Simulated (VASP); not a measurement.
Here is the system:

```
CELL_PARAMETERS angstrom
      1.38613    -2.40084     0.00000
      1.38613     2.40084     0.00000
      0.00000     0.00000     4.48563
ATOMIC_POSITIONS crystal
  Re 0.29726 0.63060 0.25000
  Re 0.66667 0.33333 0.75000
```

Method: PBE GGA, VASP's PBE PAW potentials (set 64) (plane waves; VASP). Numerical set-up: 480 eV cut-off, 14×14×8 Γ-centred mesh, first-order Methfessel-Paxton smearing of 0.10 eV, potentials Re.

Problem. Give the force on each atom (eV/Å).

Solution. 
| atom | Fx | Fy | Fz |
|---|---|---|---|
| Re1 | 0.482 | 0.004 | 0.000 |
| Re2 | -0.482 | -0.004 | 0.000 |

Problem. Give the stress tensor in GPa (positive for a compressed cell).

Solution. 
```
-0.02  -1.10   0.00
-1.10   1.01   0.00
 0.00   0.00   0.11
```
The pressure is its mean diagonal, 0.36 GPa.

The compound is Re in the hcp structure. This cell was strained or had an atom moved on purpose.
